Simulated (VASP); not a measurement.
# Si (P1) in VASP: single point with PBE

Aim: the single point of Si with PBE.

Program: VASP 6.6.1. These are calculated values, not measurements. Logs are shortened: lines on timing, memory, paths and dates and some standing lists are left out, and cuts for length are marked.

**1. The cell of the first run**

The typed cell holds 8 atoms: a = 4.947 Å, b = 4.589 Å, c = 5.392 Å, α = 90.01°, β = 90.10°, γ = 90.00°.

**2. Single point, PBE**

Input file INCAR:

```
SYSTEM = Si
PREC = Accurate
ENCUT = 520
EDIFF = 1E-6
ISMEAR = 0
SIGMA = 0.2
LREAL = .FALSE.
LASPH = .TRUE.
NELM = 60
ALGO = Normal
ISIF = 2
LWAVE = .FALSE.
LCHARG = .FALSE.
GGA = PE
NBANDS = 26
```

Input file KPOINTS:

```
Automatic mesh
0
G
  4 4 4
  0 0 0
```

Input file POSCAR:

```
Si
1.0
    4.9466269393      0.0011773715     -0.0016678834
   -0.0009680540      4.5886428466     -0.0041323440
   -0.0077945679      0.0037709771      5.3924066983
Si
8
Direct
    0.2499887607      0.2496350049      0.1640382824
    0.2499178086      0.2499550277      0.6639150447
    0.2500450823      0.7497251852      0.3361124662
    0.2500554862      0.7500233664      0.8359368348
    0.7500887544      0.2502554931      0.0859678539
    0.7500611094      0.2501362609      0.5860177961
    0.7499339651      0.7501269416      0.4140305587
    0.7499090335      0.7501427201      0.9139811631
```

Potentials or basis: VASP PAW PBE potentials, release 64 (Si).

The run is started by

```bash
$ cat potpaw_PBE.64/Si/POTCAR > POTCAR
$ mpirun -np 1 vasp_std > vasp.out
```

OUTCAR:

```text
SYSTEM = Si
   PREC = Accurate
   ENCUT = 520
   EDIFF = 1E-6
   ISMEAR = 0
   LREAL = .FALSE.
   LASPH = .TRUE.
   NELM = 60
   ISIF = 2
   GGA = PE

 ion  position               nearest neighbor table
   1  0.250  0.250  0.164-   3 2.47   3 2.48   5 2.51   5 2.51   2 2.70   2 2.70   4 2.90   4 2.90

   2  0.250  0.250  0.664-   4 2.47   4 2.47   6 2.51   6 2.51   1 2.70   1 2.70   3 2.90   3 2.90

   3  0.250  0.750  0.336-   1 2.47   1 2.48   7 2.51   7 2.51   4 2.70   4 2.70   2 2.90   2 2.90

   4  0.250  0.750  0.836-   2 2.47   2 2.47   8 2.51   8 2.51   3 2.70   3 2.70   1 2.90   1 2.90

   5  0.750  0.250  0.086-   8 2.47   8 2.47   1 2.51   1 2.51   6 2.70   6 2.70   7 2.90   7 2.90

   6  0.750  0.250  0.586-   7 2.47   7 2.47   2 2.51   2 2.51   5 2.70   5 2.70   8 2.90   8 2.90

   7  0.750  0.750  0.414-   6 2.47   6 2.47   3 2.51   3 2.51   8 2.70   8 2.70   5 2.90   5 2.90

   8  0.750  0.750  0.914-   5 2.47   5 2.47   4 2.51   4 2.51   7 2.70   7 2.70   6 2.90   6 2.90

  LATTYP: Found a triclinic cell.
 ALAT       =     5.3924136503
 B/A-ratio  =     0.9173308432
 C/A-ratio  =     0.8509445134
 COS(alpha) =     0.0000273513
 COS(beta)  =     0.0002009413
 COS(gamma) =     0.0017824781

  Lattice vectors:

 A1 = (  -0.0077945679,   0.0037709771,   5.3924066983)
 A2 = (  -4.9466269393,  -0.0011773715,   0.0016678834)
 A3 = (   0.0009680540,  -4.5886428466,   0.0041323440)

Analysis of symmetry for initial positions (statically):
=====================================================================
 Subroutine PRICEL returns:
 Original cell was already a primitive cell.

 Routine SETGRP: Setting up the symmetry group for a
 triclinic supercell.

 Subroutine GETGRP returns: Found  1 space group operations
 (whereof  1 operations were pure point group operations)
 out of a pool of  2 trial point group operations.

The static configuration has the point symmetry C_1 .

Analysis of symmetry for dynamics (positions and initial velocities):
=====================================================================
 Subroutine PRICEL returns:
 Original cell was already a primitive cell.

 Routine SETGRP: Setting up the symmetry group for a
 triclinic supercell.

 Subroutine GETGRP returns: Found  1 space group operations
 (whereof  1 operations were pure point group operations)
 out of a pool of  2 trial point group operations.

The dynamic configuration has the point symmetry C_1 .

 Subroutine INISYM returns: Found  1 space group operations
 (whereof  1 operations are pure point group operations),
 and found     1 'primitive' translations

----------------------------------------------------------------------------------------

                                     Primitive cell

  volume of cell :     122.3985

  direct lattice vectors                    reciprocal lattice vectors
     4.946626939  0.001177371 -0.001667883     0.202158046  0.000042912  0.000292184
    -0.000968054  4.588642847 -0.004132344    -0.000051922  0.217929212 -0.000152476
    -0.007794568  0.003770977  5.392406698     0.000062488  0.000167018  0.185445927

  length of vectors
     4.946627361  4.588644809  5.392413650     0.202158262  0.217929272  0.185446012

  position of ions in fractional coordinates (direct lattice)
     0.249988761  0.249635005  0.164038282
     0.249917809  0.249955028  0.663915045
     0.250045082  0.749725185  0.336112466
     0.250055486  0.750023366  0.835936835
     0.750088754  0.250255493  0.085967854
     0.750061109  0.250136261  0.586017796
     0.749933965  0.750126942  0.414030559
     0.749909034  0.750142720  0.913981163

  ion indices of the primitive-cell ions
   primitive index   ion index
                 1           1
                 2           2
                 3           3
                 4           4
                 5           5
                 6           6
                 7           7
                 8           8

----------------------------------------------------------------------------------------

 KPOINTS: Automatic mesh

Automatic generation of k-mesh.
 Grid dimensions read from file:
 generate k-points for:    4    4    4

 Generating k-lattice:

  Cartesian coordinates                     Fractional coordinates (reciprocal lattice)
     0.050539512  0.000010728  0.000073046     0.250000000  0.000000000  0.000000000
    -0.000012980  0.054482303 -0.000038119    -0.000000000  0.250000000 -0.000000000
     0.000015622  0.000041755  0.046361482    -0.000000000  0.000000000  0.250000000

  Length of vectors
     0.050539565  0.054482318  0.046361503

  Shift w.r.t. Gamma in fractional coordinates (k-lattice)
     0.000000000  0.000000000  0.000000000

 Subroutine IBZKPT returns following result:
 ===========================================

 Found     36 irreducible k-points:

 Following reciprocal coordinates:
            Coordinates               Weight
  0.000000  0.000000  0.000000      1.000000
  0.250000 -0.000000  0.000000      2.000000
  0.500000 -0.000000  0.000000      1.000000
  0.000000  0.250000 -0.000000      2.000000
  0.250000  0.250000 -0.000000      2.000000
  0.500000  0.250000  0.000000      2.000000
[... 16 lines left out ...]
 -0.000000 -0.250000  0.250000      2.000000
  0.250000 -0.250000  0.250000      2.000000
 [... further k-points ...]
   k-points           NKPTS =     36   k-points in BZ     NKDIM =     36   number of bands    NBANDS=     26
   number of dos      NEDOS =    301   number of ions     NIONS =      8
   total plane-waves  NPLWV =  57600
   dimension x,y,z NGX =    40 NGY =   36 NGZ =   40
   dimension x,y,z NGXF=    80 NGYF=   72 NGZF=   80
   ions per type =               8
   NGX,Y,Z   is equivalent  to a cutoff of  13.44, 13.04, 12.33 a.u.
   NGXF,Y,Z  is equivalent  to a cutoff of  26.89, 26.09, 24.66 a.u.
 SYSTEM =  Si
   PREC   = accura    normal or accurate (medium, high low for compatibility)
   ISTART =      0    job   : 0-new  1-cont  2-samecut
   ICHARG =      2    charge: 1-file 2-atom 10-const
   ISPIN  =      1    spin polarized calculation?
   LNONCOLLINEAR =      F non collinear calculations
   LSORBIT =      F    spin-orbit coupling
   LASPH  =      T    aspherical Exc in radial PAW
   ENCUT  =  520.0 eV  38.22 Ry    6.18 a.u.   9.20  8.53 10.03*2*pi/ulx,y,z
   NELM   =     60;   NELMIN=  2; NELMDL= -5     # of ELM steps
   EDIFF  = 0.1E-05   stopping-criterion for ELM
   LREAL  =      F    real-space projection
   EDIFFG = 0.1E-04   stopping-criterion for IOM
   NSW    =      0    number of steps for IOM
   IBRION =     -1    ionic relax: 0-MD 1-quasi-New 2-CG
   NFREE  =      0    steps in history (QN), initial steepest desc. (CG)
   ISIF   =      2    stress and relaxation
   ISYM   =      2    0-nonsym 1-usesym 2-fastsym
   POTIM  = 0.5000    time-step for ionic-motion
   TEBEG  =    0.0;   TEEND  =   0.0 temperature during run
   PSTRESS=    0.0 pullay stress
   NELECT =      32.0000    total number of electrons
   NUPDOWN=      -1.0000    fix difference up-down
   EMIN   =  10.00;   EMAX   =-10.00  energy-range for DOS
   EFERMI =   0.00;   METHOD = LEGACY
   ISMEAR =     0;   SIGMA  =   0.20  broadening in eV -4-tet -1-fermi 0-gaus
   EFERMI_NEDOS =   21; number of points for ismear=-14 and -15
   IALGO  =     38    algorithm
   IMIX   =      4    mixing-type and parameters
     AMIX     =   0.40;   BMIX     =  1.00
     AMIX_MAG =   1.60;   BMIX_MAG =  1.00
  volume/ion in A,a.u.               =      15.30       103.25
  Fermi-wavevector in a.u.,A,eV,Ry     =   1.046806  1.978176 14.909296  1.095802
  Thomas-Fermi vector in A             =   2.181659
   LORBIT       =      0    0 simple, 1 ext, 2 COOP (PROOUT), +10 PAW based schemes
   GGA     = PE    functional components
   LHFCALC =     F    Hartree Fock is set to
   AEXX    =    0.0000 exact exchange contribution
   IVDW    =     0    specifies the selected vdW correction
   LEPSILON=     F    determine dielectric tensor
   LRPA    =     F    only Hartree local field effects (RPA)
 non-spin polarized calculation
 Gauss-broadening in eV      SIGMA  =   0.20
  energy-cutoff  :      520.00
  volume of cell :      122.40
 maximum number of plane-waves:      3318
 NGX is ok and might be reduce to    40
   NGX = 19   NGY = 17   NGZ = 21

 number of electron      32.0000001 magnetization

 Free energy of the ion-electron system (eV)
  ---------------------------------------------------
  ext. energy  EPLUGINS =         0.00000000
  ---------------------------------------------------
  free energy    TOTEN  =       -41.11063369 eV

  energy without entropy =      -41.06043725  energy(sigma->0) =      -41.08553547

 E-fermi :   9.2813     XC(G=0): -10.8921

 val. band max:        9.2718175321   @ k =  -0.2500   0.5000   0.2500
 cond. band min:       9.2945161554   @ k =   0.0000   0.5000   0.2500
 fundamental gap:      0.0226986233
 Fermi energy:         9.2812725322

 k-point     1 :       0.0000    0.0000    0.0000
  band No.  band energies     occupation
      1      -4.6105      2.00000
      2       0.2332      2.00000
      3       0.2338      2.00000
      4       0.2717      2.00000
      5       1.6963      2.00000
      6       2.2586      2.00000
[... 18 lines left out ...]
     25      13.1315      0.00000
     26      13.8834      0.00000

 k-point     2 :       0.2500   -0.0000    0.0000
  band No.  band energies     occupation
      1      -4.2471      2.00000
      2      -1.4230      2.00000
      3       0.5683      2.00000
      4       0.5784      2.00000
      5       2.0592      2.00000
      6       2.9211      2.00000
[... 18 lines left out ...]
     25      14.1912      0.00000
     26      14.8213      0.00000

 k-point     3 :       0.5000   -0.0000    0.0000
  band No.  band energies     occupation
      1      -3.1671      2.00000
      2      -3.1669      2.00000
      3       1.2985      2.00000
      4       1.3209      2.00000
      5       2.0501      2.00000
      6       2.0625      2.00000
[... 18 lines left out ...]
     25      13.7710      0.00000
     26      13.8103      0.00000

 k-point     4 :       0.0000    0.2500   -0.0000
  band No.  band energies     occupation
      1      -4.1821      2.00000
      2      -0.8031      2.00000
      3       0.6263      2.00000
      4       0.6276      2.00000
      5       0.6965      2.00000
      6       2.6556      2.00000
[... 18 lines left out ...]
     25      14.4183      0.00000
     26      15.1589      0.00000

 k-point     5 :       0.2500    0.2500   -0.0000
  band No.  band energies     occupation
      1      -3.8194      2.00000
      2      -1.0000      2.00000
      3      -0.4458      2.00000
      4       0.9620      2.00000
      5       0.9731      2.00000
      6       2.3262      2.00000
[... 18 lines left out ...]
     25      14.3098      0.00000
     26      14.4793      0.00000

 k-point     6 :       0.5000    0.2500    0.0000
  band No.  band energies     occupation
      1      -2.7413      2.00000
      2      -2.7412      2.00000
      3       0.6148      2.00000
      4       0.6150      2.00000
      5       1.7007      2.00000
      6       1.7230      2.00000
[... 427 lines left out ...]
 k-point    21 :       0.5000    0.5000    0.2500
  band No.  band energies     occupation
      1      -1.1715      2.00000
      2      -1.1701      2.00000
      3      -1.1660      2.00000
      4      -1.1648      2.00000
      5       1.2050      2.00000
      6       1.2072      2.00000
[... 18 lines left out ...]
     25      13.6698      0.00000
     26      13.6928      0.00000

 k-point    22 :      -0.2500    0.5000    0.2500
  band No.  band energies     occupation
      1      -2.2397      2.00000
      2      -2.2390      2.00000
      3       0.1652      2.00000
      4       0.1669      2.00000
      5       0.5635      2.00000
      6       0.5640      2.00000
[... 18 lines left out ...]
     25      13.9069      0.00000
     26      13.9090      0.00000

 k-point    23 :      -0.0000   -0.2500    0.2500
  band No.  band energies     occupation
      1      -3.8738      2.00000
      2      -1.4340      2.00000
      3      -0.5014      2.00000
      4       0.9992      2.00000
      5       1.7685      2.00000
      6       2.9417      2.00000
[... 18 lines left out ...]
     25      13.7380      0.00000
     26      13.7567      0.00000

 k-point    24 :       0.2500   -0.2500    0.2500
  band No.  band energies     occupation
      1      -3.5104      2.00000
      2      -1.0810      2.00000
      3      -0.7002      2.00000
      4      -0.1436      2.00000
      5       1.6603      2.00000
      6       2.1469      2.00000
[... 18 lines left out ...]
     25      13.6483      0.00000
     26      14.6467      0.00000

 [... further k-points ...]
[... 5 lines left out ...]
  --------------------------------------------------------------------------------------
  -------------------------------------------------------------------------------------
  Total       -0.0389386     -0.1066146      0.0532242     -0.0017943      0.0089292      0.0420915
  in kB       -0.5097002     -1.3955689      0.6966966     -0.0234877      0.1168812      0.5509706
  external PRESSURE =      -0.4028575 kB  Pullay stress =       0.0000000 kB

 VOLUME and BASIS-vectors are now :
 -----------------------------------------------------------------------------
  energy-cutoff  :      520.00
  volume of cell :      122.40
      direct lattice vectors                 reciprocal lattice vectors
     4.946626939  0.001177371 -0.001667883     0.202158046  0.000042912  0.000292184
    -0.000968054  4.588642847 -0.004132344    -0.000051922  0.217929212 -0.000152476
    -0.007794568  0.003770977  5.392406698     0.000062488  0.000167018  0.185445927

 POSITION                                       TOTAL-FORCE (eV/Angst)
 -----------------------------------------------------------------------------------
      1.23508      1.14640      0.88311         0.000359      0.005048      0.002484
      1.23083      1.14975      3.57865         0.001806      0.000852      0.003891
      1.23353      3.44178      1.80894        -0.000954      0.001449     -0.004915
      1.22969      3.44504      4.50419        -0.001672     -0.001555     -0.001495
      3.70950      1.14954      0.46129        -0.001055     -0.004304     -0.002496
      3.70546      1.15088      3.15776        -0.001594     -0.000698     -0.002868
      3.70569      3.44451      2.22827         0.001115     -0.001414      0.001988
      3.70167      3.44647      4.92421         0.001995      0.000621      0.003409
 -----------------------------------------------------------------------------------
    total drift:                               -0.000000     -0.000000      0.000000

  FREE ENERGIE OF THE ION-ELECTRON SYSTEM (eV)
  ---------------------------------------------------
  free  energy   TOTEN  =       -41.1106336887 eV

  energy  without entropy=      -41.0604372474  energy(sigma->0) =      -41.08553547
```

Run time: 1.9 min. Hardware: 1 thread of Intel Xeon Platinum 8488C (Sapphire Rapids), shared host; peak memory 0.25 GiB.

Results:

* Free energy: -41.1106 eV
* Pressure: 0.0 GPa
* Largest force: 0.006 eV/Å
* Band gap on the k mesh: zero (band 16 reaches 10.01 eV, above the bottom of band 17 at 7.21 eV)

Forces on the atoms (eV/Å):
```
Si   0.000  0.005  0.002
Si   0.002  0.001  0.004
Si  -0.001  0.001 -0.005
Si  -0.002 -0.002 -0.001
Si  -0.001 -0.004 -0.002
Si  -0.002 -0.001 -0.003
Si   0.001 -0.001  0.002
Si   0.002  0.001  0.003
```

Levels at points of the mesh, in eV from the Fermi level:
| k point | band 12 | band 13 | band 14 | band 15 | band 16 | band 17 | band 18 | band 19 | band 20 | band 21 |
| --- | --- | --- | --- | --- | --- | --- | --- | --- | --- | --- |
| (0.00, 0.00, 0.00) | -2.71 | -2.70 | -2.70 | -2.22 | -2.22 | -2.08 | -1.84 | 1.56 | 2.25 | 2.25 |
| (0.50, 0.00, 0.00) | -1.66 | -1.65 | -1.64 | -1.33 | -1.30 | -0.98 | -0.98 | 0.48 | 0.49 | 3.77 |
| (0.00, 0.50, 0.00) | -2.80 | -2.19 | -2.19 | -2.17 | -2.17 | 0.81 | 0.81 | 1.22 | 1.22 | 4.89 |
| (0.50, 0.50, 0.00) | -5.34 | 0.11 | 0.11 | 0.11 | 0.11 | 2.95 | 2.95 | 2.96 | 2.96 | 3.81 |
| (0.00, 0.00, 0.50) | -2.78 | -1.86 | -1.86 | -1.31 | -1.31 | -0.73 | -0.73 | 1.75 | 1.75 | 2.80 |
| (0.50, 0.00, 0.50) | -4.25 | -1.60 | -1.60 | -1.58 | -1.58 | 0.05 | 0.05 | 0.07 | 0.07 | 4.83 |
| (0.00, 0.50, 0.50) | -4.35 | -1.39 | -1.38 | -1.38 | -1.38 | 1.79 | 1.79 | 1.79 | 1.79 | 3.70 |
| (0.50, 0.50, 0.50) | -0.52 | -0.50 | -0.50 | -0.50 | -0.50 | 2.03 | 2.03 | 2.03 | 2.03 | 2.05 |
